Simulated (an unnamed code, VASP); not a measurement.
# BeHg2: VASP beside the unnamed code, part 2 of 2

Aim: how closely do two programs agree when they are given the same cell, functional and k mesh? The cell is generated by rule, not measured, and may not be a known phase. The cell is taken from a series of runs on this material, whose earlier steps may have relaxed, scaled, displaced or heated it; both programs get it as it stands.

VASP 6.6.1 and the unnamed code.

So far: Starting point; VASP: zone-centre phonons, PBEsol.

The structure was built from a prototype and need not be the compound's stable phase.

## Step 3: unnamed code: zone-centre phonons, PBEsol

Level of this step: the unnamed code beside VASP: Kohn-Sham DFT, plane waves, PBEsol (unnamed code).

The unnamed code runs on its default PAW (the set named soft_2) files.

The same cell, functional, mesh and smearing now go to the unnamed code, which takes its cutoff from its data sets.

input.yaml reads:

```yaml
crystal:
  lattice:
    - [4.9530874352, -3.3949e-06, 0.0]
    - [-2.4765407775, 4.2895012435, 0.0]
    - [0.0, 0.0, 2.7426324271]
  atoms:
    - { symbol: Be, position: [0.0, 0.0, 0.0] }
    - { symbol: Hg, position: [0.3333333333, 0.6666666667, 0.5] }
    - { symbol: Hg, position: [0.6666666667, 0.3333333333, 0.5] }
kpoints:
  mp_grid: { grid: [12, 12, 16] }
hamiltonian:
  xc: pbesol
scf:
  occupations: { method: methfessel_paxton, width: 0.2 }
output:
  eigenvalues: true
phonons:
  method: dfpt
```

Launch:

```console
dft run input.yaml --threads 8 --pin off --max-ram 14336MiB --backend cpu --events-out ev --progress --plain --runs-dir out
```

Numbers of over 12 decimals in the logs are rounded to 6 here.

Log:

```text
Engine: dft, x86_64-unknown-linux-gnu
Pseudopotentials: kind: paw
Pseudopotential: Be, paw, valence charge 2, recommended cutoff 420 eV (normal), Be.paw
Pseudopotential: Hg, paw, valence charge 20, recommended cutoff 420 eV (normal), Hg.paw
Functional definition: PBEsol
  exchange = pbesol_x
  correlation = pbesol_c
Crystal: 3 atoms, lattice volume = 58.271 Å³
Basis set: ecut = 420 eV, 1131 PW (Γ), exchange–correlation on 72×72×40 points (8 copies of the dense FFT grid, shifted against one another)
Bands: 26, of which v1, the nominal top of the filled ones, is band 21 counted from 1 (20 counted from 0)
Symmetry: 24 space group operations
k-points: 632 of 2304 (irreducible under 2 space group operations, time reversal used)
Non-local potential: Be, projectors of the file, l = 0: 2, l = 1: 2, l = 2: 1
Non-local potential: Hg, projectors of the file, l = 0: 3, l = 1: 2, l = 2: 2, l = 3: 1
PAW form: soft (Blöchl's): semilocal exchange-correlation on the pseudo side does not see the compensation charge
PAW frozen core: Be, regenerated for the run's functional, and the local potential with it (the file was generated under x = pbe(κ = 0.804, μ = 0.219515), c = pbe(β = 0.066725))
PAW frozen core: Hg, regenerated for the run's functional, and the local potential with it (the file was generated under x = pbe(κ = 0.804, μ = 0.219515), c = pbe(β = 0.066725))
PAW one-centre angular grid: Be, 110 points (default); XC on 64 Gauss nodes
PAW one-centre angular grid: Hg, 590 points (default); XC on 64 Gauss nodes
Initial density: superposition of atomic densities (neutral atoms: chi_scale 0, normalization atom), corrected by the library's trained network
Initial wavefunctions: pseudopotential atomic-orbital guess
Functional: x = pbesol(κ = 0.804, μ = 0.123457), c = pbesol(β = 0.046)
SCF iter   1: F=—  HF=-27424.531196 eV  |F-HF|=—  |Δ(HF+E_count)|=         —  Δρ=3.84e-3  dr2=1.12e-2  ethr=1.77e-3  ⟨swp⟩=5.1  Hψ=64209  notcnv=0
preconditioner: auto → Kerker (q_TF=auto, 2.583 Å⁻¹)  [metal: Δε(μ)=0.047 eV  Ē_g=10.484 eV  σ=0.200 eV  W_gap=0.20  n_scr=14 (ndim 8)  ℏωp=24.8 eV  f_vac=0.000  D(μ)=0.99/eV (n_scr^D=6)]
SCF iter   2: F=—  HF=-27424.530632 eV  |F-HF|=—  |Δ(HF+E_count)|=   5.65e-4  S|Δr|=    0.00e0  Δρ=2.24e-3  dr2=4.86e-3  ethr=2.66e-5  ⟨swp⟩=2.1  Hψ=26784  notcnv=0
SCF iter   3: F=—  HF=-27424.529370 eV  |F-HF|=—  |Δ(HF+E_count)|=   1.26e-3  S|Δr|=    0.00e0  Δρ=4.67e-4  dr2=3.47e-4  ethr=1.16e-5  ⟨swp⟩=1.8  Hψ=17458  notcnv=0
SCF iter   4: F=—  HF=-27424.529277 eV  |F-HF|=—  |Δ(HF+E_count)|=   9.34e-5  S|Δr|=    0.00e0  Δρ=1.37e-4  dr2=4.93e-6  ethr=8.25e-7  ⟨swp⟩=1.9  Hψ=17437  notcnv=0
SCF iter   5: F=—  HF=-27424.529282 eV  |F-HF|=—  |Δ(HF+E_count)|=   5.33e-6  S|Δr|=    0.00e0  Δρ=2.51e-5  dr2=3.07e-7  ethr=1.17e-8  ⟨swp⟩=2.5  Hψ=26963  notcnv=0
SCF iter   6: F=—  HF=-27424.529281 eV  |F-HF|=—  |Δ(HF+E_count)|=   1.36e-6  S|Δr|=    0.00e0  Δρ=6.80e-6  dr2=2.48e-8  ethr=7.32e-10  ⟨swp⟩=1.1  Hψ=16235  notcnv=0
SCF iter   7: F=—  HF=-27424.529281 eV  |F-HF|=—  |Δ(HF+E_count)|=  3.86e-10  S|Δr|=    0.00e0  Δρ=8.48e-7  dr2=4.70e-10  ethr=5.91e-11  ⟨swp⟩=1.6  Hψ=18306  notcnv=0
SCF iter   8: F=—  HF=-27424.529281 eV  |F-HF|=—  |Δ(HF+E_count)|=  5.82e-11  S|Δr|=    0.00e0  Δρ=1.50e-7  dr2=1.35e-11  ethr=1.12e-12  ⟨swp⟩=2.6  Hψ=25618  notcnv=0
SCF iter   9: F=-27424.529281 eV  HF=-27424.529281 eV  |F-HF|=3.64e-12  |Δ(HF+E_count)|=  3.64e-12  S|Δr|=    0.00e0  Δρ=3.40e-8  dr2=8.48e-13  ethr=1.00e-12  ⟨swp⟩=6.6  Hψ=67628  notcnv=0
the search or the solves at the SCF's close seem to have found levels that the self-consistency loop had missed (the run counts 2). By its estimate they hold under 1e-12 electrons; where the run keeps them, the occupations were computed again with them
SCF 1 converged in 9 iterations: F = -27424.529281 eV  dr2 = 8.48e-13
  greatest PAW one-centre occupation: 1.000 electrons in one spin orbital (limit 2), on the Hg atom at site 2 (counted from 0), in its partial waves of l = 0
DFPT response loops at Γ: preconditioner auto → Kerker (q_TF=auto, 2.583 Å⁻¹) (partly filled bands, converged f_vac=0.000); β = 1.00, the filter's whole step (`scf.mixing.beta` (0.50) is not read by the response loops under this deck's `scf.mixing.preconditioner`; to damp them name `kerker` or `kerker_dos`, under which they read `scf.mixing.beta`, and type it under 1.00, their step now; both keys bind the ground state too); Broyden in place of MSR1
SCF converged after 9 iterations
Stability not checked: this state was not tested for a lower state beside it, because cold or Methfessel-Paxton smearing, or corrected tetrahedra, fill the levels in a way that the test cannot read (fill_not_monotonic; see scf.lower_state_search)
Free energy (F): -27424.529281 eV
Harris-Foulkes:  -27424.529281 eV  (|F-HF|=3.64e-12)
Internal energy: -27424.529369 eV  (E = F + TS)
E sigma→0 (E₀):  -27424.529303 eV
Entropy (-TS):   0.000088 eV (0.029 meV/atom)
Fermi energy:    13.417056 eV
Step filling:    the computed levels leave a gap of 0.0000 eV = 0.0 smearing widths at the electron count; against every level under it full and every level over it empty, smearing changes F+E_penalty+E_count by -0.453 meV and its σ→0 estimate by -0.475 meV
--- Per-component energies (eV) ---
  E_band       = -836.006136
  E_kinetic    = 1223.657607
  E_local      = -6105.802004  (includes V_loc(G=0)·N_el)
  E_nonlocal   = 154.652555
  E_hartree    = 2660.792778
  E_xc         = -456.642567
  E_vxc        = -543.238903  (∫ρ·V_xc dr)
  E_paw        = -19657.053348  (= ΣΔE_a)
  E_vpaw       = -886.862680  (= ΣTr[D̂ρ^β])
  E_aug_tail   = 0.001788  (compensation charges beyond the density's cutoff)
  E_ewald      = -5244.803012
  E_core_change = 0.666834  (= ΣΔE_core)
  E_smearing   = 0.000088  (= −TS)
  E_closure    = 0.000000  (closes the sum)
  Σ components = -27424.529281   (vs F -27424.529281, Δ=0.00e0)
--- Band table (eV; the first three rows and the last of 632) ---
  k-point 0: bands = [... 17 lower, 7.2110, 7.2110, 12.9296, 13.0081, 13.9739, 13.9739, 14.2145, 14.2145, ... 1 higher]
  k-point 1: bands = [... 17 lower, 7.1552, 7.1552, 12.9728, 13.0493, 14.1225, 14.1225, 14.2868, 14.2868, ... 1 higher]
  k-point 2: bands = [... 17 lower, 7.0020, 7.0020, 13.1039, 13.1778, 14.4971, 14.4971, 14.5417, 14.5417, ... 1 higher]
  k-point 631: bands = [... 17 lower, 7.7239, 11.5078, 12.1315, 13.2878, 13.6350, 14.2772, 14.7941, 18.3142, ... 1 higher]
--- Phonons (Γ-DFPT): 4 representative perturbations + reference, on 632 of 2304 k-points (Σ response iterations 12) ---
  k mesh reduced under 2 symmetry operations, with k and −k counted as one. Each operation leaves every solved perturbation unchanged. A smaller set is not used because it would not reduce the number of displacements times k-points to solve
  ASR residual: 3.660e-5 → 0.000e0 eV/Å²; symmetrization residual: 4.988e-4 eV/Å²
  ASR residual per site (eV/Å²): 2.79e-5 3.66e-5 3.66e-5
  Γ frequencies (cm⁻¹): -119.16 -119.16 -91.31 -23.60 0.00 0.00 0.00 105.39 105.39
  non-analytic LO–TO correction: not included (Born effective charges unavailable; polar crystals: no LO–TO splitting at Γ)
```

It took 26 s on 8 threads of AMD EPYC 9R45 (Zen 5), shared host; peak memory 2.5 GiB.

In the SCF lines HF is the Harris–Foulkes energy and dr2 the Hartree energy of the density residual, in eV; the loop may stop once dr2 is under the threshold and the program's other checks hold. Hψ counts applications of the Hamiltonian.

## Step 4: Side by side

Known differences besides the potentials themselves: the data sets hold 42 valence electrons in the unnamed code (on its default PAW (the set named soft_2) files) and 26 in VASP; the cutoff is 420 eV in the unnamed code and 600 eV in VASP; the unnamed code makes its cores anew for this functional, VASP keeps those of its PBE data sets. Total energies have different zeros and are not compared.

The two programs side by side:

```
                                                   quantity  unnamed   VASP  difference
optical mode 1 to 2 (imaginary, printed as negative) (cm⁻¹)  -119.2  -117.3        -1.9
     optical mode 3 (imaginary, printed as negative) (cm⁻¹)   -91.3   -90.5        -0.8
     optical mode 4 (imaginary, printed as negative) (cm⁻¹)   -23.6   -25.1        +1.5
                                 optical mode 5 to 6 (cm⁻¹)   105.4   108.5     -2.85 %
```

Modes are paired by rising frequency, not by their patterns, so a pair may set unlike modes beside each other; they are those without the splitting of longitudinal modes.

## Step 5: Results

```
r.m.s. difference of the optical zone-centre modes, each program's sorted by frequency (zone-centre phonons, PBEsol) : 2.2 cm⁻¹
difference in optical mode 5 to 6 (zone-centre phonons, PBEsol)                                                      : -2.8 %
```

**Reading.** The r.m.s. difference of the optical zone-centre modes, each program's sorted by frequency is 2.2 cm⁻¹ (zone-centre phonons, PBEsol). The data sets hold unlike numbers of valence electrons (42 in the unnamed code and 26 in VASP), so part of the differences may come from the potentials. Among the rows given in per cent, the largest difference of the zone-centre phonons, PBEsol pair is in optical mode 5 to 6, -2.8 %. Such differences can come from data sets, numerical settings and the points named under the comparisons, not from the functional's error against experiment.

[Lines on the potential files, build, host, timing and source positions are cut from VASP's logs without a mark.]

[Logs are printed without paths, hosts, clocks, repeated set-up lines and the standing remarks that a program may print on its own settings, such as how far it seeks lower states.]

[Hosts, paths, dates, database ids (printed as entryN), source tags and the programs' standing remarks are cut or masked in the printed files.]

[VASP runs that did not converge can be left out without a line of their own.]
